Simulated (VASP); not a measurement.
# NaCuI2 (CuAu-ordered zincblende type (invented)) in VASP: a series of runs, part 2 of 2

VASP 6.6.1. The steps go on from the part before.

### Step 3. Single point, PBEsol (strain zz of -0.005, then relaxed in part)

INCAR reads:

```
  ALGO = Normal
  EDIFF = 1E-6
  ENCUT = 520
  GGA = PS
  ISIF = 2
  ISMEAR = 0
  LASPH = T
  LCHARG = F
  LREAL = F
  LWAVE = F
  NBANDS = 24
  NELM = 100
  PREC = Accurate
  SIGMA = 0.01
```

KPOINTS reads:

```
k-points
0
Gamma
  6 6 4
```

POSCAR reads:

```
NaCuI2
1.0
    4.3857668084      0.0000000000      0.0000000000
    0.0000000000      4.3857668084      0.0000000000
    0.0000000000      0.0000000000      6.9263826414
Na Cu I
1 1 2
Direct
    0.0000000000      0.0000000000      0.0000000000
    0.5000000000      0.5000000000      0.5000000000
    0.0000000000      0.5000000000      0.2988244314
    0.5000000000      0.0000000000      0.7011755686
```

Potentials or basis: VASP PAW PBE potentials, release 64 (Na_pv, Cu, I).

Started as:

```sh
> cat potpaw_PBE.64/Na_pv/POTCAR potpaw_PBE.64/Cu/POTCAR potpaw_PBE.64/I/POTCAR > POTCAR
> mpirun -np 1 vasp_std > vasp.out
```

OUTCAR:

```text
EDIFF = 1E-6
   ENCUT = 520
   GGA = PS
   ISIF = 2
   ISMEAR = 0
   LASPH = T
   LREAL = F
   NELM = 100
   PREC = Accurate

 ion  position               nearest neighbor table
   1  0.000  0.000  0.000-   3 3.02   4 3.02   3 3.02   4 3.02
   2  0.500  0.500  0.500-   3 2.60   4 2.60   4 2.60   3 2.60
   3  0.000  0.500  0.299-   2 2.60   2 2.60   1 3.02   1 3.02
   4  0.500  0.000  0.701-   2 2.60   2 2.60   1 3.02   1 3.02

  LATTYP: Found a simple tetragonal cell.
 ALAT       =     4.3857668084
 C/A-ratio  =     1.5792865750

  Lattice vectors:

 A1 = (   4.3857668084,   0.0000000000,   0.0000000000)
 A2 = (   0.0000000000,   4.3857668084,   0.0000000000)
 A3 = (   0.0000000000,   0.0000000000,   6.9263826414)

Analysis of symmetry for initial positions (statically):
=====================================================================
 Subroutine PRICEL returns:
 Original cell was already a primitive cell.

 Routine SETGRP: Setting up the symmetry group for a
 simple tetragonal supercell.

 Subroutine GETGRP returns: Found  8 space group operations
 (whereof  8 operations were pure point group operations)
 out of a pool of 16 trial point group operations.

The static configuration has the point symmetry D_2d.

Analysis of symmetry for dynamics (positions and initial velocities):
=====================================================================
 Subroutine PRICEL returns:
 Original cell was already a primitive cell.

 Routine SETGRP: Setting up the symmetry group for a
 simple tetragonal supercell.

 Subroutine GETGRP returns: Found  8 space group operations
 (whereof  8 operations were pure point group operations)
 out of a pool of 16 trial point group operations.

The dynamic configuration has the point symmetry D_2d.

 Subroutine INISYM returns: Found  8 space group operations
 (whereof  8 operations are pure point group operations),
 and found     1 'primitive' translations

----------------------------------------------------------------------------------------

                                     Primitive cell

  volume of cell :     133.2286

  direct lattice vectors                    reciprocal lattice vectors
     4.385766808  0.000000000  0.000000000     0.228010299  0.000000000  0.000000000
     0.000000000  4.385766808  0.000000000     0.000000000  0.228010299  0.000000000
     0.000000000  0.000000000  6.926382641     0.000000000  0.000000000  0.144375506

  length of vectors
     4.385766808  4.385766808  6.926382641     0.228010299  0.228010299  0.144375506

  position of ions in fractional coordinates (direct lattice)
     0.000000000  0.000000000  0.000000000
     0.500000000  0.500000000  0.500000000
     0.000000000  0.500000000  0.298824431
     0.500000000  0.000000000  0.701175569

  ion indices of the primitive-cell ions
   primitive index   ion index
                 1           1
                 2           2
                 3           3
                 4           4

----------------------------------------------------------------------------------------

 KPOINTS: k-points

Automatic generation of k-mesh.
 Grid dimensions read from file:
 generate k-points for:    6    6    4

 Generating k-lattice:

  Cartesian coordinates                     Fractional coordinates (reciprocal lattice)
     0.038001716  0.000000000  0.000000000     0.166666667  0.000000000  0.000000000
     0.000000000  0.038001716  0.000000000     0.000000000  0.166666667  0.000000000
     0.000000000  0.000000000  0.036093877     0.000000000  0.000000000  0.250000000

  Length of vectors
     0.038001716  0.038001716  0.036093877

  Shift w.r.t. Gamma in fractional coordinates (k-lattice)
     0.000000000  0.000000000  0.000000000

 Subroutine IBZKPT returns following result:
 ===========================================

 Found     30 irreducible k-points:

 Following reciprocal coordinates:
            Coordinates               Weight
  0.000000  0.000000  0.000000      1.000000
  0.166667  0.000000  0.000000      4.000000
  0.333333  0.000000  0.000000      4.000000
  0.500000  0.000000  0.000000      2.000000
  0.166667  0.166667  0.000000      4.000000
  0.333333  0.166667  0.000000      8.000000
[... 16 lines left out ...]
  0.333333  0.000000  0.500000      4.000000
  0.500000  0.000000  0.500000      2.000000
 [... further k-points ...]
   k-points           NKPTS =     30   k-points in BZ     NKDIM =     30   number of bands    NBANDS=     24
   number of dos      NEDOS =    301   number of ions     NIONS =      4
   total plane-waves  NPLWV =  69984
   dimension x,y,z NGX =    36 NGY =   36 NGZ =   54
   dimension x,y,z NGXF=    72 NGYF=   72 NGZF=  108
   ions per type =               1   1   2
   NGX,Y,Z   is equivalent  to a cutoff of  13.65, 13.65, 12.96 a.u.
   NGXF,Y,Z  is equivalent  to a cutoff of  27.29, 27.29, 25.92 a.u.
 SYSTEM =  unknown system
   PREC   = accura    normal or accurate (medium, high low for compatibility)
   ISTART =      0    job   : 0-new  1-cont  2-samecut
   ICHARG =      2    charge: 1-file 2-atom 10-const
   ISPIN  =      1    spin polarized calculation?
   LNONCOLLINEAR =      F non collinear calculations
   LSORBIT =      F    spin-orbit coupling
   LASPH  =      T    aspherical Exc in radial PAW
   ENCUT  =  520.0 eV  38.22 Ry    6.18 a.u.   8.15  8.15 12.88*2*pi/ulx,y,z
   NELM   =    100;   NELMIN=  2; NELMDL= -5     # of ELM steps
   EDIFF  = 0.1E-05   stopping-criterion for ELM
   LREAL  =      F    real-space projection
   EDIFFG = 0.1E-04   stopping-criterion for IOM
   NSW    =      0    number of steps for IOM
   IBRION =     -1    ionic relax: 0-MD 1-quasi-New 2-CG
   NFREE  =      0    steps in history (QN), initial steepest desc. (CG)
   ISIF   =      2    stress and relaxation
   ISYM   =      2    0-nonsym 1-usesym 2-fastsym
   POTIM  = 0.5000    time-step for ionic-motion
   TEBEG  =    0.0;   TEEND  =   0.0 temperature during run
   PSTRESS=    0.0 pullay stress
   NELECT =      32.0000    total number of electrons
   NUPDOWN=      -1.0000    fix difference up-down
   EMIN   =  10.00;   EMAX   =-10.00  energy-range for DOS
   EFERMI =   0.00;   METHOD = LEGACY
   ISMEAR =     0;   SIGMA  =   0.01  broadening in eV -4-tet -1-fermi 0-gaus
   EFERMI_NEDOS =   21; number of points for ismear=-14 and -15
   IALGO  =     38    algorithm
   IMIX   =      4    mixing-type and parameters
     AMIX     =   0.40;   BMIX     =  1.00
     AMIX_MAG =   1.60;   BMIX_MAG =  1.00
  volume/ion in A,a.u.               =      33.31       224.77
  Fermi-wavevector in a.u.,A,eV,Ry     =   1.017636  1.923053 14.089952  1.035582
  Thomas-Fermi vector in A             =   2.151048
   LORBIT       =      0    0 simple, 1 ext, 2 COOP (PROOUT), +10 PAW based schemes
   GGA     = PS    functional components
   LHFCALC =     F    Hartree Fock is set to
   AEXX    =    0.0000 exact exchange contribution
   IVDW    =     0    specifies the selected vdW correction
   LEPSILON=     F    determine dielectric tensor
   LRPA    =     F    only Hartree local field effects (RPA)
 non-spin polarized calculation
 Gauss-broadening in eV      SIGMA  =   0.01
  energy-cutoff  :      520.00
  volume of cell :      133.23
 maximum number of plane-waves:      3608
 NGX is ok and might be reduce to    36
   NGX = 17   NGY = 17   NGZ = 25

 number of electron      32.0000006 magnetization

 Free energy of the ion-electron system (eV)
  ---------------------------------------------------
  ext. energy  EPLUGINS =         0.00000000
  ---------------------------------------------------
  free energy    TOTEN  =       -11.66598872 eV

  energy without entropy =      -11.66598872  energy(sigma->0) =      -11.66598872

 E-fermi :   2.4584     XC(G=0):  -7.9607

 val. band max:        2.3547664904   @ k =   0.0000   0.0000   0.0000
 cond. band min:       4.0347387926   @ k =   0.0000   0.0000   0.0000
 fundamental gap:      1.6799723022
 Fermi energy:         2.4584197785

 k-point     1 :       0.0000    0.0000    0.0000
  band No.  band energies     occupation
      1     -21.3112      2.00000
      2     -21.3112      2.00000
      3     -21.2854      2.00000
      4     -10.6319      2.00000
      5     -10.0752      2.00000
      6      -1.8296      2.00000
[... 637 lines left out ...]
     23       9.5345      0.00000
     24       9.5456      0.00000

 [... further k-points ...]

------------------------ aborting loop because EDIFF is reached ----------------------------------------

  FORCE on cell =-STRESS in cart. coord.  units (eV):
  Direction    XX          YY          ZZ          XY          YZ          ZX
  --------------------------------------------------------------------------------------
  -------------------------------------------------------------------------------------
  Total        0.1157485      0.1157485      0.1836017      0.0000000      0.0000000      0.0000000
  in kB        1.3919655      1.3919655      2.2079520      0.0000000      0.0000000      0.0000000
  external PRESSURE =       1.6639610 kB  Pullay stress =       0.0000000 kB

 VOLUME and BASIS-vectors are now :
 -----------------------------------------------------------------------------
  energy-cutoff  :      520.00
  volume of cell :      133.23
      direct lattice vectors                 reciprocal lattice vectors
     4.385766808  0.000000000  0.000000000     0.228010299  0.000000000  0.000000000
     0.000000000  4.385766808  0.000000000     0.000000000  0.228010299  0.000000000
     0.000000000  0.000000000  6.926382641     0.000000000  0.000000000  0.144375506

 POSITION                                       TOTAL-FORCE (eV/Angst)
 -----------------------------------------------------------------------------------
      0.00000      0.00000      0.00000        -0.000000      0.000000      0.000000
      2.19288      2.19288      3.46319         0.000000     -0.000000      0.000000
      0.00000      2.19288      2.06977        -0.000000     -0.000000     -0.004480
      2.19288      0.00000      4.85661        -0.000000     -0.000000      0.004480
 -----------------------------------------------------------------------------------
    total drift:                                0.000000      0.000000      0.000000

  FREE ENERGIE OF THE ION-ELECTRON SYSTEM (eV)
  ---------------------------------------------------
  free  energy   TOTEN  =       -11.6659887240 eV

  energy  without entropy=      -11.6659887240  energy(sigma->0) =      -11.66598872
```

OSZICAR:

```text
N       E                     dE             d eps       ncg     rms          rms(c)
DAV:   1     0.247068201355E+03    0.24707E+03   -0.13346E+04  1440   0.128E+03
DAV:   2     0.118382360879E+02   -0.23523E+03   -0.21941E+03  1472   0.303E+02
DAV:   3    -0.109383161611E+02   -0.22777E+02   -0.22265E+02  1880   0.106E+02
DAV:   4    -0.120398979468E+02   -0.11016E+01   -0.11004E+01  1904   0.236E+01
DAV:   5    -0.120716823392E+02   -0.31784E-01   -0.31782E-01  2008   0.420E+00    0.574E+00
DAV:   6    -0.119202258857E+02    0.15146E+00   -0.54699E+00  1960   0.486E+01    0.403E+00
DAV:   7    -0.116566842116E+02    0.26354E+00   -0.13682E+00  1744   0.373E+01    0.207E+00
DAV:   8    -0.116743030903E+02   -0.17619E-01   -0.27334E-01  2360   0.756E+00    0.994E-01
DAV:   9    -0.116635151557E+02    0.10788E-01   -0.85119E-02  2032   0.735E+00    0.243E-01
DAV:  10    -0.116653965593E+02   -0.18814E-02   -0.83446E-03  2024   0.194E+00    0.151E-01
DAV:  11    -0.116659227630E+02   -0.52620E-03   -0.26987E-03  1840   0.105E+00    0.178E-02
DAV:  12    -0.116659752638E+02   -0.52501E-04   -0.29027E-04  1856   0.972E-02    0.230E-02
DAV:  13    -0.116659878138E+02   -0.12550E-04   -0.34364E-05  1840   0.113E-01    0.102E-02
DAV:  14    -0.116659887240E+02   -0.91014E-06   -0.69468E-06  2040   0.402E-02
   1 F= -.11665989E+02 E0= -.11665989E+02  d E =-.171189E-50
```

Wall time 67 s (1 thread of Intel Xeon 6975P-C (Granite Rapids), shared host); peak memory 0.3 GiB.

What came out:

```yaml
Free_energy: -11.6660 eV
Pressure: 0.2 GPa
Largest_force: 0.004 eV/Å
Band_gap_on_the_k_mesh: 1.68 eV, direct
```

Forces in eV/Å, atoms in the order of the input:
```
Na   0.000  0.000  0.000
Cu   0.000  0.000  0.000
I    0.000  0.000 -0.004
I    0.000  0.000  0.004
```

Caveat: the cell differs from its parent crystal (strain zz of -0.005, then relaxed in part); the PAW data sets were made with another functional, which shifts forces and pressure a little; spin-orbit coupling is left out, which moves the levels of the heavy elements.

### Step 4. Single point, PBEsol (strain xx of +0.005, then relaxed in part)

INCAR reads:

```
SYSTEM = NaCuI2
PREC = Accurate
ENCUT = 520
EDIFF = 1E-6
ISMEAR = 0
SIGMA = 0.01
LREAL = .False.
LASPH = .True.
NELM = 60
ALGO = Normal
ISIF = 2
LWAVE = .False.
LCHARG = .False.
GGA = PS
NBANDS = 24
```

KPOINTS reads:

```
regular mesh
0
Gamma
  6 6 4
  0 0 0
```

POSCAR reads:

```
NaCuI2
1.0
    4.4076956425      0.0000000000      0.0000000000
    0.0000000000      4.3857668084      0.0000000000
    0.0000000000      0.0000000000      6.9611885843
Na Cu I
1 1 2
Direct
    0.0000000000      0.0000000000     -0.0003712327
    0.5000000000      0.5000000000      0.4995287959
    0.0000000000      0.5000000000      0.2999104656
    0.5000000000      0.0000000000      0.7009319712
```

Started as:

```sh
> cat potpaw_PBE.64/Na_pv/POTCAR potpaw_PBE.64/Cu/POTCAR potpaw_PBE.64/I/POTCAR > POTCAR
> mpirun -np 1 vasp_std > vasp.out
```

It took 1.8 min on 1 thread of Intel Xeon 6975P-C (Granite Rapids), shared host; peak memory 0.34 GiB.

The run converged. Its results:

* Free energy: -11.6665 eV
* Pressure: -0.1 GPa
* Largest force: 0.005 eV/Å
* Band gap on the k mesh: 1.65 eV, direct

Forces in eV/Å, atoms in the order of the input:
```
Na   0.000  0.000  0.000
Cu   0.000  0.000  0.000
I    0.000  0.000 -0.004
I    0.000  0.000  0.005
```

Stress tensor (GPa, compression positive):
```
-0.15  0.00  0.00
 0.00 -0.02  0.00
 0.00  0.00 -0.06
```

Levels at points of the mesh, in eV from the valence-band top:
| k point | band 14 | band 15 | band 16 | band 17 | band 18 | band 19 |
| --- | --- | --- | --- | --- | --- | --- |
| (0.00, 0.00, 0.00) | -0.07 | -0.01 | 0.00 | 1.65 | 3.16 | 3.98 |
| (0.50, 0.00, 0.00) | -0.69 | -0.58 | -0.33 | 3.45 | 4.65 | 4.66 |
| (0.00, 0.50, 0.00) | -0.71 | -0.57 | -0.35 | 3.40 | 4.64 | 4.66 |
| (0.50, 0.50, 0.00) | -1.25 | -0.95 | -0.93 | 3.31 | 3.32 | 3.40 |
| (0.00, 0.00, 0.50) | -0.48 | -0.08 | -0.06 | 3.08 | 3.46 | 4.38 |
| (0.50, 0.00, 0.50) | -0.70 | -0.33 | -0.32 | 2.53 | 3.72 | 5.16 |
| (0.00, 0.50, 0.50) | -0.71 | -0.33 | -0.33 | 2.50 | 3.72 | 5.14 |
| (0.50, 0.50, 0.50) | -1.26 | -1.02 | -0.85 | 4.38 | 4.39 | 4.85 |

Caveat: the cell differs from its parent crystal (strain xx of +0.005, then relaxed in part); the PAW data sets were made with another functional, which shifts forces and pressure a little; spin-orbit coupling is left out, which moves the levels of the heavy elements.

### Step 5. Relaxation of cell and atoms, PBEsol

INCAR reads:

```
SYSTEM = NaCuI2
PREC = Accurate ; ENCUT = 600
EDIFF = 1E-7 ; ISMEAR = 0
SIGMA = 0.01 ; LREAL = .FALSE.
LASPH = .TRUE. ; NELM = 100
ALGO = Normal ; ISIF = 3
LWAVE = .FALSE. ; LCHARG = .FALSE.
GGA = PS ; IBRION = 2
NSW = 80 ; EDIFFG = -0.001
```

KPOINTS reads:

```
regular mesh
0
G
  6 6 4
  0 0 0
```

POSCAR reads:

```
NaCuI2
1.0
    4.3851353367      0.0000000000      0.0000000000
    0.0000000000      4.3851353367      0.0000000000
    0.0000000000      0.0000000000      6.9553929024
Na Cu I
1 1 2
Direct
    0.0000000000      0.0000000000      0.0000000000
    0.5000000000      0.5000000000      0.5000000000
    0.0000000000      0.5000000000      0.2990636726
    0.5000000000      0.0000000000      0.7009363274
```

Started as:

```sh
> cat potpaw_PBE.64/Na_pv/POTCAR potpaw_PBE.64/Cu/POTCAR potpaw_PBE.64/I/POTCAR > POTCAR
> mpirun -np 1 vasp_std > vasp.out
```

Run time: 6.4 min. Hardware: 1 thread of Intel Xeon 6975P-C (Granite Rapids), shared host; peak memory 0.34 GiB.

It converged, with:

- Free energy: -11.6669 eV
- Relaxed volume: 33.56 Å³/atom
- Relaxed cell: a = 4.390 Å, b = 4.390 Å, c = 6.966 Å, α = 90.00°, β = 90.00°, γ = 90.00°
- Space group after relaxing (to 0.05 Å): P-4m2 (No. 115)
- Energy gained by relaxing: 0.0 meV/atom
- Ionic steps: 12
- Pressure after relaxing: 0.0 GPa
- Band gap on the k mesh: 1.66 eV, direct

Step by step:
| step | energy change (eV) | largest force (eV/Å) | pressure (GPa) | volume (Å³) |
| --- | --- | --- | --- | --- |
| 1 | 0.0000 | 0.0046 | 0.08 | 133.75 |
| 2 | -0.0001 | 0.0030 | 0.03 | 134.07 |
| 3 | -0.0001 | 0.0070 | -0.01 | 134.24 |
| 4 | -0.0001 | 0.0058 | 0.00 | 134.19 |
| 5 | -0.0001 | 0.0049 | 0.00 | 134.15 |
| 6 | -0.0001 | 0.0047 | 0.00 | 134.14 |
| 7 | -0.0001 | 0.0038 | 0.01 | 134.11 |
| 8 | -0.0001 | 0.0044 | 0.01 | 134.13 |
| 9 | -0.0001 | 0.0033 | 0.00 | 134.15 |
| 10 | -0.0001 | 0.0019 | 0.00 | 134.17 |
| 11 | -0.0001 | 0.0009 | 0.02 | 134.21 |
| 12 | -0.0001 | 0.0006 | 0.00 | 134.24 |

Final structure:
```
Na Cu I
1.0
     4.38975    0.00000    0.00000
     0.00000    4.38975    0.00000
     0.00000    0.00000    6.96627
Na Cu I
1 1 2
Direct
  0.00000 0.00000 0.00000
  0.50000 0.50000 0.50000
  0.00000 0.50000 0.29921
  0.50000 0.00000 0.70079
```

Levels at points of the mesh, in eV from the valence-band top:
```
           k point  band 13  band 14  band 15  band 16  band 17  band 18  band 19  band 20
(0.00, 0.00, 0.00)    -1.21    -0.07     0.00     0.00     1.66     3.17     4.00     5.89
(0.50, 0.00, 0.00)    -0.95    -0.70    -0.58    -0.33     3.44     4.65     4.67     5.36
(0.50, 0.50, 0.00)    -1.25    -1.25    -0.95    -0.93     3.31     3.31     3.39     4.60
(0.00, 0.00, 0.50)    -1.19    -0.49    -0.06    -0.06     3.10     3.46     4.39     4.60
(0.50, 0.00, 0.50)    -0.84    -0.70    -0.33    -0.32     2.52     3.72     5.15     5.84
(0.50, 0.50, 0.50)    -1.27    -1.27    -1.02    -0.85     4.38     4.38     4.84     5.57
```

Caveat: the PAW data sets were made with another functional, which shifts forces and pressure a little; spin-orbit coupling is left out, which moves the levels of the heavy elements. A hybrid or GW would open this gap; PBEsol tends to underestimate it.

### Step 6. Overview

| task | cell | cutoff (eV) | gap on the mesh (eV) | pressure (GPa) |
| --- | --- | --- | --- | --- |
| single point | a = 4.386, b = 4.386, c = 6.961 Å, 4 atoms | 520 | 1.66 | 0.0 |
| single point | a = 4.386, b = 4.386, c = 6.926 Å, 4 atoms | 520 | 1.68 | 0.2 |
| single point | a = 4.408, b = 4.386, c = 6.961 Å, 4 atoms | 520 | 1.65 | -0.1 |
| relaxation of cell and atoms | relaxed from a = 4.385, b = 4.385, c = 6.955 Å, 4 atoms | 600 | 1.66 | 0.0 |

Alike in all rows: level PBEsol; potentials or basis VASP PAW PBE potentials, release 64 (Na_pv, Cu, I); no spin polarisation; k mesh 6 × 6 × 4; smearing gaussian 0.01 eV.

Caveats: the PAW data sets were made with another functional, which shifts forces and pressure a little; spin-orbit coupling is left out, which moves the levels of the heavy elements.

Total energies depend on the potentials used, so only differences within one code and one set of settings carry meaning.
